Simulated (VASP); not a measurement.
# LiF (I4/mmm) in VASP: single point with r2SCAN

Aim: the single point of LiF with r2SCAN.

All numbers are computed with VASP 6.6.1; they aren't measurements. Logs are shortened: lines on timing, memory, paths and dates and some standing lists are left out, and cuts for length are marked.

## Step 1: The cell of the first run

It takes space group I4/mmm (No. 139, tetragonal). Conventional cell: a = 2.878 Å, b = 2.878 Å, c = 3.939 Å, α = 90.00°, β = 90.00°, γ = 90.00°. F (site symmetry 4/mmm) has 6 Li at 1.97 to 2.04 Å within 2.6 Å. Li (site symmetry 4/mmm) has 6 F at 1.97 to 2.04 Å within 2.6 Å.

## Step 2: Single point, r2SCAN

POSCAR reads:

```
LiF
1.0
    2.8780000000      0.0000000000      0.0000000000
    0.0000000000      2.8780000000      0.0000000000
    0.0000000000      0.0000000000      3.9390458964
F Li
2 2
Direct
    0.0000000000      0.0000000000      0.0000000000
    0.5000000000      0.5000000000      0.5000000000
    0.5000000000      0.5000000000      0.0000000000
    0.0000000000      0.0000000000      0.5000000000
```

INCAR.step1 reads:

```
SYSTEM = LiF
ALGO = Normal ; EDIFF = 1E-4
ENCUT = 520 ; GGA = PE
ISMEAR = 0 ; LASPH = .TRUE.
LCHARG = .FALSE. ; LREAL = .FALSE.
LWAVE = .TRUE. ; NBANDS = 18
NELM = 80 ; PREC = Accurate
SIGMA = 0.01
```

INCAR.step2 reads:

```
SYSTEM = LiF
ALGO = Normal ; EDIFF = 1E-6
ENCUT = 520 ; ISIF = 2
ISMEAR = 0 ; ISTART = 1
LASPH = .TRUE. ; LCHARG = .TRUE.
LELF = .TRUE. ; LMIXTAU = .TRUE.
LREAL = .FALSE. ; LVHAR = .TRUE.
LWAVE = .FALSE. ; METAGGA = R2SCAN
NBANDS = 18 ; NELM = 80
PREC = Accurate ; SIGMA = 0.01
```

KPOINTS reads:

```
k-points
0
G
  8 8 6
  0 0 0
```

Potentials or basis: VASP PAW PBE potentials, release 64 (F, Li_sv).

The run is started by

```
> cat potpaw_PBE.64/F/POTCAR potpaw_PBE.64/Li_sv/POTCAR > POTCAR
> cp INCAR.step1 INCAR
> mpirun -np 1 vasp_std > vasp.out
> cp INCAR.step2 INCAR
> mpirun -np 1 vasp_std > vasp.out
```

OUTCAR:

```text
SYSTEM = LiF
   EDIFF = 1E-6
   ENCUT = 520
   ISIF = 2
   ISMEAR = 0
   ISTART = 1
   LASPH = .TRUE.
   LREAL = .FALSE.
   METAGGA = R2SCAN
   NELM = 80
   PREC = Accurate

 ion  position               nearest neighbor table
   1  0.000  0.000  0.000-   4 1.97   4 1.97   3 2.04   3 2.04   3 2.04   3 2.04
   2  0.500  0.500  0.500-   3 1.97   3 1.97   4 2.04   4 2.04   4 2.04   4 2.04
   3  0.500  0.500  0.000-   2 1.97   2 1.97   1 2.04   1 2.04   1 2.04   1 2.04
   4  0.000  0.000  0.500-   1 1.97   1 1.97   2 2.04   2 2.04   2 2.04   2 2.04

  LATTYP: Found a simple tetragonal cell.
 ALAT       =     2.8780000000
 C/A-ratio  =     1.3686747382

  Lattice vectors:

 A1 = (   2.8780000000,   0.0000000000,   0.0000000000)
 A2 = (   0.0000000000,   2.8780000000,   0.0000000000)
 A3 = (   0.0000000000,   0.0000000000,   3.9390458964)

Analysis of symmetry for initial positions (statically):
=====================================================================
 Subroutine PRICEL returns following result:

  LATTYP: Found a body centered tetragonal cell.
 ALAT       =     2.8780000000
 C/A-ratio  =     1.3686747382

  Lattice vectors:

 A1 = (  -1.4390000000,  -1.4390000000,  -1.9695229482)
 A2 = (   1.4390000000,   1.4390000000,  -1.9695229482)
 A3 = (   1.4390000000,  -1.4390000000,   1.9695229482)

   2 primitive cells build up your supercell.

 Routine SETGRP: Setting up the symmetry group for a
 simple tetragonal supercell.

 Subroutine GETGRP returns: Found 16 space group operations
 (whereof 16 operations were pure point group operations)
 out of a pool of 16 trial point group operations.

The static configuration has the point symmetry D_4h.

Analysis of symmetry for dynamics (positions and initial velocities):
=====================================================================
 Subroutine PRICEL returns following result:

  LATTYP: Found a body centered tetragonal cell.
 ALAT       =     2.8780000000
 C/A-ratio  =     1.3686747382

  Lattice vectors:

 A1 = (  -1.4390000000,  -1.4390000000,  -1.9695229482)
 A2 = (   1.4390000000,   1.4390000000,  -1.9695229482)
 A3 = (   1.4390000000,  -1.4390000000,   1.9695229482)

   2 primitive cells build up your supercell.

 Routine SETGRP: Setting up the symmetry group for a
 simple tetragonal supercell.

 Subroutine GETGRP returns: Found 16 space group operations
[... 96 lines left out ...]
   ICHARG =      0    charge: 1-file 2-atom 10-const
   ISPIN  =      1    spin polarized calculation?
   LNONCOLLINEAR =      F non collinear calculations
   LSORBIT =      F    spin-orbit coupling
   LASPH  =      T    aspherical Exc in radial PAW
   ENCUT  =  520.0 eV  38.22 Ry    6.18 a.u.   5.35  5.35  7.32*2*pi/ulx,y,z
   NELM   =     80;   NELMIN=  2; NELMDL=  0     # of ELM steps
   EDIFF  = 0.1E-05   stopping-criterion for ELM
   LREAL  =      F    real-space projection
   EDIFFG = 0.1E-04   stopping-criterion for IOM
   NSW    =      0    number of steps for IOM
   IBRION =     -1    ionic relax: 0-MD 1-quasi-New 2-CG
   NFREE  =      0    steps in history (QN), initial steepest desc. (CG)
   ISIF   =      2    stress and relaxation
   ISYM   =      2    0-nonsym 1-usesym 2-fastsym
   POTIM  = 0.5000    time-step for ionic-motion
   TEBEG  =    0.0;   TEEND  =   0.0 temperature during run
   PSTRESS=    0.0 pullay stress
   NELECT =      20.0000    total number of electrons
   NUPDOWN=      -1.0000    fix difference up-down
   EMIN   =  10.00;   EMAX   =-10.00  energy-range for DOS
   EFERMI =   0.00;   METHOD = LEGACY
   ISMEAR =     0;   SIGMA  =   0.01  broadening in eV -4-tet -1-fermi 0-gaus
   EFERMI_NEDOS =   21; number of points for ismear=-14 and -15
   IALGO  =     38    algorithm
   IMIX   =      4    mixing-type and parameters
     AMIX     =   0.40;   BMIX     =  1.00
     AMIX_MAG =   1.60;   BMIX_MAG =  1.00
  volume/ion in A,a.u.               =       8.16        55.04
  Fermi-wavevector in a.u.,A,eV,Ry     =   1.390680  2.628005 26.313553  1.933992
  Thomas-Fermi vector in A             =   2.514592
   LORBIT       =      0    0 simple, 1 ext, 2 COOP (PROOUT), +10 PAW based schemes
   METAGGA = R2SCAN    functional components
   LHFCALC =     F    Hartree Fock is set to
   AEXX    =    0.0000 exact exchange contribution
   IVDW    =     0    specifies the selected vdW correction
   LEPSILON=     F    determine dielectric tensor
   LRPA    =     F    only Hartree local field effects (RPA)
 non-spin polarized calculation
 Gauss-broadening in eV      SIGMA  =   0.01
  energy-cutoff  :      520.00
  volume of cell :       32.63
 maximum number of plane-waves:       896
 NGX is ok and might be reduce to    24
   NGX = 11   NGY = 11   NGZ = 15

 number of electron      19.9999966 magnetization

 Free energy of the ion-electron system (eV)
  ---------------------------------------------------
  ext. energy  EPLUGINS =         0.00000000
  ---------------------------------------------------
  free energy    TOTEN  =       -23.79126909 eV

  energy without entropy =      -23.79126909  energy(sigma->0) =      -23.79126909

 E-fermi :  -1.4752     XC(G=0): -10.5501

 val. band max:       -1.6046474700   @ k =   0.0000   0.0000   0.0000
 cond. band min:       8.6459613832   @ k =   0.0000   0.0000   0.0000
 fundamental gap:     10.2506088532
 Fermi energy:        -1.4752279685

 k-point     1 :       0.0000    0.0000    0.0000
  band No.  band energies     occupation
      1     -43.6937      2.00000
      2     -43.6175      2.00000
      3     -22.7313      2.00000
      4     -22.0316      2.00000
      5      -4.6210      2.00000
      6      -2.7054      2.00000
[... 481 lines left out ...]
      5      -3.7912      2.00000
      6      -3.7912      2.00000
[... 10 lines left out ...]
     17      19.6251      0.00000
     18      19.6251      0.00000

 [... further k-points ...]
[... 5 lines left out ...]
  --------------------------------------------------------------------------------------
  -------------------------------------------------------------------------------------
  Total       -0.7527349     -0.7527349     -0.1494353      0.0000000      0.0000000     -0.0000000
  in kB      -36.9640881    -36.9640881     -7.3382287      0.0000000      0.0000000     -0.0000000
  external PRESSURE =     -27.0888016 kB  Pullay stress =       0.0000000 kB

 VOLUME and BASIS-vectors are now :
 -----------------------------------------------------------------------------
  energy-cutoff  :      520.00
  volume of cell :       32.63
      direct lattice vectors                 reciprocal lattice vectors
     2.878000000  0.000000000  0.000000000     0.347463516  0.000000000  0.000000000
     0.000000000  2.878000000  0.000000000     0.000000000  0.347463516  0.000000000
     0.000000000  0.000000000  3.939045896     0.000000000  0.000000000  0.253868583

 POSITION                                       TOTAL-FORCE (eV/Angst)
 -----------------------------------------------------------------------------------
      0.00000      0.00000      0.00000        -0.000000     -0.000000      0.000000
      1.43900      1.43900      1.96952         0.000000      0.000000     -0.000000
      1.43900      1.43900      0.00000        -0.000000     -0.000000     -0.000000
      0.00000      0.00000      1.96952        -0.000000     -0.000000      0.000000
 -----------------------------------------------------------------------------------
    total drift:                                0.000000      0.000000     -0.000000

  FREE ENERGIE OF THE ION-ELECTRON SYSTEM (eV)
  ---------------------------------------------------
  free  energy   TOTEN  =       -23.7912690869 eV

  energy  without entropy=      -23.7912690869  energy(sigma->0) =      -23.79126909
```

OUTCAR.step1:

```text
SYSTEM = LiF
   EDIFF = 1E-4
   ENCUT = 520
   GGA = PE
   ISMEAR = 0
   LASPH = .TRUE.
   LREAL = .FALSE.
   NELM = 80
[... 750 lines left out ...]
      1.43900      1.43900      1.96952        -0.000000      0.000000      0.000000
      1.43900      1.43900      0.00000        -0.000000     -0.000000     -0.000000
      0.00000      0.00000      1.96952         0.000000     -0.000000     -0.000000
 -----------------------------------------------------------------------------------
    total drift:                                0.000000      0.000000     -0.000000

  FREE ENERGIE OF THE ION-ELECTRON SYSTEM (eV)
  ---------------------------------------------------
  free  energy   TOTEN  =       -19.2684817904 eV

  energy  without entropy=      -19.2684817904  energy(sigma->0) =      -19.26848179
```

It took 40 s on 1 thread of Intel Xeon 6975P-C (Granite Rapids), shared host; peak memory 0.16 GiB.

Results:

| Quantity | Value |
| --- | --- |
| Free energy | -23.7913 eV |
| Band gap on the k mesh | 10.25 eV |

Caveat: the cutoff is under 1.25 times the usual one of these potentials, so pressure, stress and relaxed cells hold a basis-set (Pulay) error; the PAW data sets were made with another functional, which shifts forces and pressure a little.
